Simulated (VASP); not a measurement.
# SiC in VASP: a series of runs, part 2 of 2

VASP 6.6.1.

## Step 3: Single point, HSE06

POSCAR

```
SiC
1.0
    3.0814800670      0.0000000000      0.0000000000
   -1.5407400335      2.6686400193      0.0000000000
    0.0000000000      0.0000000000     23.2000000000
Si C
1 1
Direct
    0.3333333333      0.6666666667      0.5000000000
    0.6666666667      0.3333333333      0.5000000000
```

INCAR.step1

```
SYSTEM = SiC
PREC = Accurate
ENCUT = 520
EDIFF = 1E-5
ISMEAR = 0
SIGMA = 0.01
LREAL = .FALSE.
LASPH = .TRUE.
NELM = 60
ALGO = Normal
ISIF = 2
LWAVE = .TRUE.
LDIPOL = .TRUE.
IDIPOL = 3
DIPOL = 0.5 0.5 0.500
NBANDS = 11
GGA = PE
LUSENCCL = .FALSE.
```

INCAR.step2

```
SYSTEM = SiC
PREC = Accurate
ENCUT = 520
EDIFF = 1E-6
ISMEAR = 0
SIGMA = 0.01
LREAL = .FALSE.
LASPH = .TRUE.
NELM = 60
ALGO = Normal
ISIF = 2
LWAVE = .FALSE.
LCHARG = .TRUE.
LDIPOL = .TRUE.
IDIPOL = 3
DIPOL = 0.5 0.5 0.500
GGA = PE
LHFCALC = .TRUE.
HFSCREEN = 0.2079
PRECFOCK = Normal
LELF = .TRUE.
LVHAR = .TRUE.
LVACPOTAV = .TRUE.
NBANDS = 11
ISTART = 1
LUSENCCL = .FALSE.
```

KPOINTS

```
regular mesh
0
G
  6 6 1
  0 0 0
```

Potentials or basis: VASP PAW PBE potentials, release 64 (Si, C).

Command:

```bash
$ cat potpaw_PBE.64/Si/POTCAR potpaw_PBE.64/C/POTCAR > POTCAR
$ cp INCAR.step1 INCAR
$ mpirun -np 1 vasp_std > vasp.out
$ cp INCAR.step2 INCAR
$ mpirun -np 1 vasp_std > vasp.out
```

OUTCAR:

```text
SYSTEM = SiC
   PREC = Accurate
   ENCUT = 520
   EDIFF = 1E-6
   ISMEAR = 0
   LREAL = .FALSE.
   LASPH = .TRUE.
   NELM = 60
   ISIF = 2
   GGA = PE
   LHFCALC = .TRUE.
   HFSCREEN = 0.2079
   PRECFOCK = Normal
   ISTART = 1

 ion  position               nearest neighbor table
   1  0.333  0.667  0.500-   2 1.78   2 1.78   2 1.78
   2  0.667  0.333  0.500-   1 1.78   1 1.78   1 1.78

  LATTYP: Found a hexagonal cell.
 ALAT       =     3.0814800670
 C/A-ratio  =     7.5288496098

  Lattice vectors:

 A1 = (   3.0814800670,   0.0000000000,   0.0000000000)
 A2 = (  -1.5407400335,   2.6686400193,   0.0000000000)
 A3 = (   0.0000000000,   0.0000000000,  23.2000000000)

Analysis of symmetry for initial positions (statically):
=====================================================================
 Subroutine PRICEL returns:
 Original cell was already a primitive cell.

 Routine SETGRP: Setting up the symmetry group for a
 hexagonal supercell.

 Subroutine GETGRP returns: Found 12 space group operations
 (whereof 12 operations were pure point group operations)
 out of a pool of 24 trial point group operations.

The static configuration has the point symmetry D_3h.

Analysis of symmetry for dynamics (positions and initial velocities):
=====================================================================
 Subroutine PRICEL returns:
 Original cell was already a primitive cell.

 Routine SETGRP: Setting up the symmetry group for a
 hexagonal supercell.

 Subroutine GETGRP returns: Found 12 space group operations
 (whereof 12 operations were pure point group operations)
 out of a pool of 24 trial point group operations.

The dynamic configuration has the point symmetry D_3h.

 Subroutine INISYM returns: Found 12 space group operations
 (whereof 12 operations are pure point group operations),
[... 113 lines left out ...]
   ENCUTFOCK=  -1.0 apply spherical cutoff to Coloumb kernel
   IVDW    =     0    specifies the selected vdW correction
   LEPSILON=     F    determine dielectric tensor
   LRPA    =     F    only Hartree local field effects (RPA)
 non-spin polarized calculation
 Gauss-broadening in eV      SIGMA  =   0.01
  energy-cutoff  :      520.00
  volume of cell :      190.78
 maximum number of plane-waves:      5160
 NGX is ok and might be reduce to    24
  NGX = 18; NGY = 18; NGZ =140

 number of electron       7.9999999 magnetization

 dipolmoment           0.000000      0.000000     -0.000000 electrons x Angstroem

 Free energy of the ion-electron system (eV)
  ---------------------------------------------------
  ext. energy  EPLUGINS =         0.00000000
  ---------------------------------------------------
  free energy    TOTEN  =       -16.28875966 eV

  energy without entropy =      -16.28875966  energy(sigma->0) =      -16.28875966

 E-fermi :  -3.9765     XC(G=0):  -1.7012

 val. band max:       -4.0674792057   @ k =   0.3333   0.3333   0.0000
 cond. band min:      -0.7052011081   @ k =   0.5000   0.0000   0.0000
 fundamental gap:      3.3622780977
 Fermi energy:        -3.9764543112

 k-point     1 :       0.0000    0.0000    0.0000
  band No.  band energies     occupation
      1     -19.3796      2.00000
      2      -8.3233      2.00000
      3      -5.6491      2.00000
      4      -5.6491      2.00000
      5      -0.2298      0.00000
      6       1.1373      0.00000
      7       1.3546      0.00000
      8       2.0744      0.00000
      9       2.0898      0.00000
     10       3.3344      0.00000
     11       3.6176      0.00000
[... 71 lines left out ...]
 k-point     7 :       0.3333    0.3333    0.0000
  band No.  band energies     occupation
      1     -15.5148      2.00000
      2     -12.1098      2.00000
      3     -10.4048      2.00000
      4      -4.0675      2.00000
      5      -0.6292      0.00000
      6       3.7338      0.00000
      7       4.4736      0.00000
      8       5.9226      0.00000
      9       7.2500      0.00000
     10       8.0120      0.00000
     11       8.1465      0.00000

------------------------ aborting loop because EDIFF is reached ----------------------------------------

  FORCE on cell =-STRESS in cart. coord.  units (eV):
  Direction    XX          YY          ZZ          XY          YZ          ZX
  --------------------------------------------------------------------------------------
  -------------------------------------------------------------------------------------
  Total       -0.3864715     -0.3864715     -0.0029106      0.0000000      0.0000000      0.0000000
  in kB       -3.2455679     -3.2455679     -0.0244430      0.0000000      0.0000000      0.0000000
  external PRESSURE =      -2.1718596 kB  Pullay stress =       0.0000000 kB

 VOLUME and BASIS-vectors are now :
 -----------------------------------------------------------------------------
  energy-cutoff  :      520.00
  volume of cell :      190.78
      direct lattice vectors                 reciprocal lattice vectors
     3.081480067  0.000000000  0.000000000     0.324519380  0.187361351 -0.000000000
    -1.540740034  2.668640019  0.000000000     0.000000000  0.374722702  0.000000000
     0.000000000  0.000000000 23.200000000     0.000000000 -0.000000000  0.043103448

 POSITION                                       TOTAL-FORCE (eV/Angst)
 -----------------------------------------------------------------------------------
     -0.00000      1.77909     11.60000        -0.000000      0.000000      0.000000
      1.54074      0.88955     11.60000         0.000000     -0.000000      0.000000
 -----------------------------------------------------------------------------------
    total drift:                               -0.000001     -0.000000     -0.000000

  FREE ENERGIE OF THE ION-ELECTRON SYSTEM (eV)
  ---------------------------------------------------
  free  energy   TOTEN  =       -16.2887596573 eV

  energy  without entropy=      -16.2887596573  energy(sigma->0) =      -16.28875966

 vacuum level on the upper side and lower side of the slab         1.430         1.430
```

OUTCAR.step1:

```text
SYSTEM = SiC
   PREC = Accurate
   ENCUT = 520
   EDIFF = 1E-5
   ISMEAR = 0
   LREAL = .FALSE.
   LASPH = .TRUE.
[... 307 lines left out ...]
     -0.00000      1.77909     11.60000         0.000000      0.000000      0.000000
      1.54074      0.88955     11.60000        -0.000000     -0.000000      0.000000
 -----------------------------------------------------------------------------------
    total drift:                                0.000000     -0.000000      0.000000

  FREE ENERGIE OF THE ION-ELECTRON SYSTEM (eV)
  ---------------------------------------------------
  free  energy   TOTEN  =       -14.0482944223 eV

  energy  without entropy=      -14.0482944223  energy(sigma->0) =      -14.04829442

 vacuum level on the upper side and lower side of the slab         1.422         1.422
```

Run time: 73 s. Hardware: 1 × NVIDIA H100 80GB with 1 thread of Intel Xeon Platinum 8481C at 2.70GHz (Sapphire Rapids), shared host; peak memory 1.2 GiB.

What came out:

```
Free energy            : -16.2888 eV
Band gap on the k mesh : 3.36 eV (least direct gap 3.44 eV)
```

Levels at points of the mesh, in eV from the valence-band top:
| k point | band 1 | band 2 | band 3 | band 4 | band 5 | band 6 | band 7 | band 8 |
| --- | --- | --- | --- | --- | --- | --- | --- | --- |
| (0.00, 0.00, 0.00) | -15.31 | -4.26 | -1.58 | -1.58 | 3.84 | 5.20 | 5.42 | 6.14 |
| (0.50, 0.00, 0.00) | -12.09 | -8.77 | -3.27 | -0.78 | 3.36 | 4.92 | 8.98 | 9.83 |

Caveat: the PAW data sets were made with another functional, which shifts forces and pressure a little.

## Step 4: Single point, HSE06

POSCAR

```
SiC
1.0
    3.1268531869      0.0000000000      0.0000000000
   -1.5634265934      2.7079342938      0.0000000000
    0.0000000000      0.0000000000     32.8000000000
Si C
3 3
Direct
    0.3333333333      0.6666666667      0.4308869929
    0.6666666667      0.3333333333      0.5000000000
    0.3333333333      0.6666666667      0.5691130071
    0.6666666667      0.3333333333      0.4270353757
    0.3333333333      0.6666666667      0.5000000000
    0.6666666667      0.3333333333      0.5729646243
```

INCAR.step1

```
SYSTEM = SiC
PREC = Accurate
ENCUT = 520
EDIFF = 1E-5
ISMEAR = 0
SIGMA = 0.01
LREAL = .False.
LASPH = .True.
NELM = 60
ALGO = Normal
ISIF = 2
LWAVE = .True.
LDIPOL = .True.
IDIPOL = 3
DIPOL = 0.5 0.5 0.500
GGA = PE
NBANDS = 21
LUSENCCL = .False.
```

INCAR.step2

```
SYSTEM = SiC
PREC = Accurate
ENCUT = 520
EDIFF = 1E-7
ISMEAR = 0
SIGMA = 0.01
LREAL = .False.
LASPH = .True.
NELM = 60
ALGO = Normal
ISIF = 2
LWAVE = .False.
LCHARG = .True.
LDIPOL = .True.
IDIPOL = 3
DIPOL = 0.5 0.5 0.500
GGA = PE
LHFCALC = .True.
HFSCREEN = 0.2079
PRECFOCK = Fast
LELF = .True.
LVHAR = .True.
LVACPOTAV = .True.
ISTART = 1
NBANDS = 21
LUSENCCL = .False.
```

KPOINTS

```
Automatic mesh
0
Gamma
  6 6 1
  0 0 0
```

Command:

```bash
$ cat potpaw_PBE.64/Si/POTCAR potpaw_PBE.64/C/POTCAR > POTCAR
$ cp INCAR.step1 INCAR
$ mpirun -np 1 vasp_std > vasp.out
$ cp INCAR.step2 INCAR
$ mpirun -np 1 vasp_std > vasp.out
```

Run time: 3.1 min. Hardware: 1 × NVIDIA H100 80GB with 1 thread of Intel Xeon Platinum 8481C at 2.70GHz (Sapphire Rapids), shared host; peak memory 1.3 GiB.

Results (log left out):

| Property | Result |
| --- | --- |
| Free energy | -49.2619 eV |
| Largest force | 0.147 eV/Å |
| Band gap on the k mesh | 2.82 eV (least direct gap 3.59 eV) |
| Ionisation potential of the upper face | 5.80 eV |

Forces in eV/Å, atoms in the order of the input:
```
Si   0.000  0.000 -0.128
Si   0.000  0.000  0.000
Si   0.000  0.000  0.128
C    0.000  0.000  0.147
C    0.000  0.000  0.000
C    0.000  0.000 -0.147
```

Levels at points of the mesh, in eV from the valence-band top:
| k point | band 9 | band 10 | band 11 | band 12 | band 13 | band 14 | band 15 | band 16 |
| --- | --- | --- | --- | --- | --- | --- | --- | --- |
| (0.00, 0.00, 0.00) | -1.94 | -1.58 | -1.58 | -0.38 | 4.42 | 4.99 | 5.32 | 5.87 |
| (0.50, 0.00, 0.00) | -3.67 | -2.95 | -1.83 | -1.05 | 2.82 | 3.57 | 4.09 | 5.79 |

Caveat: the PAW data sets were made with another functional, which shifts forces and pressure a little.

## Step 5: Overview

```csv
level,cell,grid for exact exchange (PRECFOCK),share of exact exchange,screening parameter,gap on the mesh (eV)
PBEsol,"a = 3.081, b = 3.081, c = 23.200 Å, angles 90.0, 90.0, 120.0°, 2 atoms, atomic positions A",-,-,-,2.53
HSE06,"a = 3.081, b = 3.081, c = 23.200 Å, angles 90.0, 90.0, 120.0°, 2 atoms, atomic positions A",Normal,0.25,0.2079 1/Å,3.36
HSE06,"a = 3.127, b = 3.127, c = 32.800 Å, angles 90.0, 90.0, 120.0°, 6 atoms, atomic positions B",Fast,0.25,0.2079 1/Å,2.82
```

Alike in all rows: task single point; potentials or basis VASP PAW PBE potentials, release 64 (Si, C); no spin polarisation; k mesh 6 × 6 × 1; cutoff (eV) 520; smearing gaussian 0.01 eV.

Caveats: the PAW data sets were made with another functional, which shifts forces and pressure a little.

Absolute energies hang on the potentials; compare differences alone.
